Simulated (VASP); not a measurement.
Level of theory: PBEsol GGA, VASP's PBE PAW potentials (set 64) (plane waves; VASP 6.6.1).

VASP input:

**INCAR**
```
ALGO = Normal
EDIFF = 1E-6
ENCUT = 400
GGA = PS
ISIF = 2
ISMEAR = -1
ISPIN = 2
LASPH = .True.
LCHARG = .False.
LMAXMIX = 6
LORBIT = 11
LREAL = .False.
LWAVE = .False.
NELM = 100
PREC = Accurate
SIGMA = 0.1
SYSTEM = TbN
```

### POSCAR
```
TbN
3.4827480
  0.0000000000   0.7071068593   0.7071068593
  0.7071068593   0.0000000000   0.7071068593
  0.7071068593   0.7071068593   0.0000000000
Tb N
1 1
Cart
  0.7071068593   0.7071068593   0.7071068593
  0.0000000000   0.0000000000   0.0000000000
```

KPOINTS:
```
K-points
0
G
8 8 8
0 0 0
```

POTCAR, in this order: Tb N (PBE.64 set). Program: vasp_std. The INCAR's line for the spin-polarised start is left out here.

The resulting files:

**OSZICAR**
```
       N       E                     dE             d eps       ncg     rms          rms(c)
DAV:   1     0.106083144445E+03    0.10608E+03   -0.78812E+03  2828   0.446E+03
DAV:   2    -0.687547807013E+01   -0.11296E+03   -0.10271E+03  2673   0.344E+02
DAV:   3    -0.227204255623E+02   -0.15845E+02   -0.15350E+02  3213   0.114E+02
DAV:   4    -0.249518160909E+02   -0.22314E+01   -0.22183E+01  4218   0.296E+01
DAV:   5    -0.250469102185E+02   -0.95094E-01   -0.94717E-01  3672   0.782E+00    0.472E+01
DAV:   6    -0.508399942183E+02   -0.25793E+02   -0.91378E+01  3026   0.295E+02    0.434E+02
DAV:   7    -0.292191555581E+02    0.21621E+02   -0.91616E+00  3319   0.713E+01    0.331E+02
DAV:   8    -0.260059166707E+02    0.32132E+01   -0.15590E+00  4290   0.144E+01    0.205E+02
DAV:   9    -0.227324664279E+02    0.32735E+01   -0.71338E+01  2784   0.120E+02    0.937E+01
DAV:  10    -0.226145210766E+02    0.11795E+00   -0.28873E+00  4188   0.254E+01    0.557E+01
DAV:  11    -0.227996794267E+02   -0.18516E+00   -0.10080E+00  3903   0.167E+01    0.639E+01
DAV:  12    -0.232042523718E+02   -0.40457E+00   -0.24020E-01  3321   0.184E+01    0.592E+01
DAV:  13    -0.231093229787E+02    0.94929E-01   -0.83235E-02  3837   0.459E+00    0.510E+01
DAV:  14    -0.227361915423E+02    0.37313E+00   -0.15197E-01  3429   0.142E+01    0.470E+01
DAV:  15    -0.225695800286E+02    0.16661E+00   -0.95491E-02  4198   0.915E+00    0.422E+01
DAV:  16    -0.225476075345E+02    0.21972E-01   -0.24330E-02  4093   0.172E+00    0.410E+01
DAV:  17    -0.225385656167E+02    0.90419E-02   -0.35760E-03  4367   0.598E-01    0.414E+01
DAV:  18    -0.224122962460E+02    0.12627E+00   -0.42544E-02  3203   0.903E+00    0.397E+01
DAV:  19    -0.223778393337E+02    0.34457E-01   -0.11335E-02  4221   0.283E+00    0.389E+01
DAV:  20    -0.223657166613E+02    0.12123E-01   -0.29691E-03  4078   0.119E+00    0.393E+01
DAV:  21    -0.222305555671E+02    0.13516E+00   -0.93507E-02  2667   0.132E+01    0.405E+01
DAV:  22    -0.222415232685E+02   -0.10968E-01   -0.25766E-02  3204   0.147E+00    0.447E+01
DAV:  23    -0.222105582517E+02    0.30965E-01   -0.77395E-03  4117   0.270E+00    0.384E+01
DAV:  24    -0.220743704772E+02    0.13619E+00   -0.32756E-01  2653   0.242E+01    0.296E+01
DAV:  25    -0.220763926975E+02   -0.20222E-02   -0.43157E-02  4162   0.233E+00    0.232E+01
DAV:  26    -0.220763925427E+02    0.15483E-06   -0.54847E-03  4198   0.559E-01    0.229E+01
DAV:  27    -0.220765462156E+02   -0.15367E-03   -0.22231E-03  4104   0.616E-01    0.199E+01
DAV:  28    -0.220736623448E+02    0.28839E-02   -0.44418E-03  3617   0.127E+00    0.138E+01
DAV:  29    -0.220693635852E+02    0.42988E-02   -0.13854E-02  3740   0.372E+00    0.681E+00
DAV:  30    -0.220714669907E+02   -0.21034E-02   -0.11145E-02  4241   0.261E+00    0.656E+00
DAV:  31    -0.220721369026E+02   -0.66991E-03   -0.35661E-03  3780   0.505E-01    0.470E+00
DAV:  32    -0.220727305248E+02   -0.59362E-03   -0.14641E-03  3880   0.391E-01    0.498E+00
DAV:  33    -0.220713258939E+02    0.14046E-02   -0.14171E-03  3312   0.146E+00    0.435E+00
DAV:  34    -0.220709507915E+02    0.37510E-03   -0.60885E-04  4214   0.548E-01    0.358E+00
DAV:  35    -0.220707090834E+02    0.24171E-03   -0.48351E-04  4105   0.469E-01    0.263E+00
DAV:  36    -0.220707216598E+02   -0.12576E-04   -0.12933E-04  3389   0.635E-02    0.225E+00
DAV:  37    -0.220706646296E+02    0.57030E-04   -0.65435E-05  3290   0.296E-01    0.184E+00
DAV:  38    -0.220706426776E+02    0.21952E-04   -0.76458E-05  4285   0.216E-01    0.100E+00
DAV:  39    -0.220706410961E+02    0.15815E-05   -0.26150E-05  3350   0.277E-02    0.636E-01
DAV:  40    -0.220706391246E+02    0.19715E-05   -0.21918E-06  1575   0.625E-02    0.370E-01
DAV:  41    -0.220706379831E+02    0.11415E-05   -0.28235E-06  2297   0.130E-02    0.199E-01
DAV:  42    -0.220706378649E+02    0.11823E-06   -0.37407E-07  1238   0.167E-02
   1 F= -.22070638E+02 E0= -.21992648E+02  d E =-.155980E+00  mag=     6.0472
```

OUTCAR:
```
------------------------ aborting loop because EDIFF is reached ----------------------------------------
  FORCE on cell =-STRESS in cart. coord.  units (eV):
  Direction    XX          YY          ZZ          XY          YZ          ZX
  --------------------------------------------------------------------------------------
  Total       -2.1005867     -2.1005867     -2.1005867     -0.0000000      0.0000000      0.0000000
  in kB     -112.6678204   -112.6678204   -112.6678204     -0.0000000      0.0000000      0.0000000
  external PRESSURE =    -112.6678204 kB  Pullay stress =       0.0000000 kB
  volume of cell :       29.87
      direct lattice vectors                 reciprocal lattice vectors
     0.000000000  2.462675000  2.462675000    -0.203031257  0.203031257  0.203031257
     2.462675000  0.000000000  2.462675000     0.203031257 -0.203031257  0.203031257
     2.462675000  2.462675000  0.000000000     0.203031257  0.203031257 -0.203031257
  FREE ENERGIE OF THE ION-ELECTRON SYSTEM (eV)
  ---------------------------------------------------
  free  energy   TOTEN  =       -22.0706378649 eV

  energy  without entropy=      -21.9146575879  energy(sigma->0) =      -21.99264773

 total charge

# of ion       s       p       d       f       tot
--------------------------------------------------
    1        2.039   5.672   0.580   7.952  16.242
    2        1.258   2.324   0.000   0.000   3.581
--------------------------------------------------
tot          3.297   7.995   0.580   7.952  19.824

 magnetization (x)

# of ion       s       p       d       f       tot
--------------------------------------------------
    1       -0.003  -0.050   0.039   5.903   5.888
    2       -0.002   0.017   0.000   0.000   0.014
--------------------------------------------------
tot         -0.006  -0.034   0.039   5.903   5.903
```
(Selected blocks of OUTCAR.)

At this cut-off the stress carries a Pulay error, which pulls relaxed volumes low. The run has a spin-polarised start. Other spin orders were not tried in this run.

The structure comes from a computed database's TbN entry (Fm-3m); how it stands against other phases isn't given here. The cell was not relaxed at this level. No Hubbard U or spin–orbit coupling was used, and Tb's minority-spin 4f bands end up partly filled at the Fermi level. Semilocal functionals are known to describe such open 4f shells poorly, so the moment, energy and stress show this level's picture and not necessarily that of real TbN.
